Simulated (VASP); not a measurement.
These are PBEsol GGA, VASP's PBE PAW potentials (set 64) (plane waves; VASP) values and carry that method's errors.

VASP ran on this input.

### POSCAR
```
SiO2
1.0
  5.0368174248   0.0000000000   0.0000000000
  0.0000000000   5.0368174248   0.0000000000
  0.0000000000   0.0000000000   7.0244294103
Si O
4 8
Direct
  0.2979465844   0.2979465844   0.0000000000
  0.7979465844   0.2020534156   0.7500000000
  0.2020534156   0.7979465844   0.2500000000
  0.7020534156   0.7020534156   0.5000000000
  0.2395468149   0.1009982874   0.1775818025
  0.7395468149   0.3990017126   0.5724181975
  0.2604531851   0.6009982874   0.0724181975
  0.7604531851   0.8990017126   0.6775818025
  0.8990017126   0.7604531851   0.3224181975
  0.3990017126   0.7395468149   0.4275818025
  0.6009982874   0.2604531851   0.9275818025
  0.1009982874   0.2395468149   0.8224181975
```

### KPOINTS
```
Regular mesh
0
G
6 6 4
0 0 0
```

**INCAR**
```
# general
SYSTEM  = SiO2
PREC    = Accurate
ENCUT   = 520
LREAL   = .FALSE.
LASPH   = .TRUE.
NBANDS  = 117

# electronic loop
EDIFF   = 1E-7
NELM    = 100
ALGO    = Normal

# smearing
ISMEAR  = 0
SIGMA   = 0.01

# functional
GGA     = PS

# output
LWAVE   = .FALSE.
LCHARG  = .FALSE.
NEDOS   = 1001

# other
LOPTICS = .TRUE.
CSHIFT  = 0.1
```

POTCAR, in this order: Si O (PBE.64 set). Program: vasp_std.

What VASP printed:

**OSZICAR**
```
       N       E                     dE             d eps       ncg     rms          rms(c)
DAV:   1     0.287530795715E+03    0.28753E+03   -0.26954E+04  7044   0.495E+02
DAV:   2    -0.956209693994E+02   -0.38315E+03   -0.36691E+03  8417   0.161E+02
DAV:   3    -0.110460812186E+03   -0.14840E+02   -0.14664E+02  8352   0.266E+01
DAV:   4    -0.110573278446E+03   -0.11247E+00   -0.11245E+00  8240   0.242E+00
DAV:   5    -0.110574239191E+03   -0.96075E-03   -0.96073E-03  8224   0.206E-01    0.285E+01
DAV:   6    -0.988119746873E+02    0.11762E+02   -0.12309E+01  7523   0.115E+01    0.145E+01
DAV:   7    -0.987344856554E+02    0.77489E-01   -0.10263E+00  8304   0.217E+00    0.496E+00
DAV:   8    -0.986860279572E+02    0.48458E-01   -0.44699E-02  7995   0.659E-01    0.195E+00
DAV:   9    -0.986918929831E+02   -0.58650E-02   -0.24060E-02  7688   0.431E-01    0.340E-01
DAV:  10    -0.986962669484E+02   -0.43740E-02   -0.20886E-03  8056   0.982E-02    0.691E-02
DAV:  11    -0.986966600779E+02   -0.39313E-03   -0.20344E-04  8200   0.429E-02    0.453E-02
DAV:  12    -0.986966879330E+02   -0.27855E-04   -0.24820E-05  8192   0.111E-02    0.193E-02
DAV:  13    -0.986966934462E+02   -0.55132E-05   -0.65401E-06  7888   0.745E-03    0.212E-03
DAV:  14    -0.986966939127E+02   -0.46656E-06   -0.32870E-07  8288   0.142E-03    0.208E-03
DAV:  15    -0.986966939210E+02   -0.83128E-08   -0.38178E-08  7064   0.500E-04
   1 F= -.98696694E+02 E0= -.98696694E+02  d E =-.156982E-11
 imaginary and real dielectric function
```

OUTCAR:
```
------------------------ aborting loop because EDIFF is reached ----------------------------------------
  FORCE on cell =-STRESS in cart. coord.  units (eV):
  Direction    XX          YY          ZZ          XY          YZ          ZX
  --------------------------------------------------------------------------------------
  Total        0.0249269      0.0249269     -0.0237065      0.0000000      0.0000000     -0.0000000
  in kB        0.2241073      0.2241073     -0.2131345      0.0000000      0.0000000     -0.0000000
  external PRESSURE =       0.0783600 kB  Pullay stress =       0.0000000 kB
  volume of cell :      178.21
      direct lattice vectors                 reciprocal lattice vectors
     5.036817425  0.000000000  0.000000000     0.198538068  0.000000000  0.000000000
     0.000000000  5.036817425  0.000000000     0.000000000  0.198538068  0.000000000
     0.000000000  0.000000000  7.024429410     0.000000000  0.000000000  0.142360317
 POSITION                                       TOTAL-FORCE (eV/Angst)
 -----------------------------------------------------------------------------------
      1.50070      1.50070      0.00000        -0.008845     -0.008845     -0.000000
      4.01911      1.01771      5.26832        -0.008845      0.008845     -0.000000
      1.01771      4.01911      1.75611         0.008845     -0.008845     -0.000000
      3.53611      3.53611      3.51221         0.008845      0.008845     -0.000000
      1.20655      0.50871      1.24741         0.009309      0.003843     -0.001911
      3.72496      2.00970      4.02091         0.009309     -0.003843      0.001911
      1.31186      3.02712      0.50870        -0.009309      0.003843      0.001911
      3.83026      4.52811      4.75963        -0.009309     -0.003843     -0.001911
      4.52811      3.83026      2.26480        -0.003843     -0.009309      0.001911
      2.00970      3.72496      3.00352        -0.003843      0.009309     -0.001911
      3.02712      1.31186      6.51573         0.003843     -0.009309     -0.001911
      0.50871      1.20655      5.77702         0.003843      0.009309      0.001911
 -----------------------------------------------------------------------------------
    total drift:                               -0.000000      0.000000      0.000000
  FREE ENERGIE OF THE ION-ELECTRON SYSTEM (eV)
  ---------------------------------------------------
  free  energy   TOTEN  =       -98.6966939210 eV

  energy  without entropy=      -98.6966939210  energy(sigma->0) =      -98.69669392

 plasma frequency squared (from intraband transitions) (eV^2)
  --------------------------------------------------------------------------------------
       0.000       0.000      -0.000
       0.000       0.000       0.000
      -0.000       0.000       0.000

 plasma frequency squared (from interband transitions, int dw w eps(2)(w)) (eV^2)
  --------------------------------------------------------------------------------------
     312.321       0.000       0.000      -0.000      -0.000      -0.000
       0.000       0.000     312.321       0.000       0.000       0.000
      -0.000       0.000       0.000      -0.000     315.229       0.000
```
(Selected blocks of OUTCAR.)

The compound is SiO2 in the cristobalite structure. It was relaxed first, which changed the volume by +5 %.
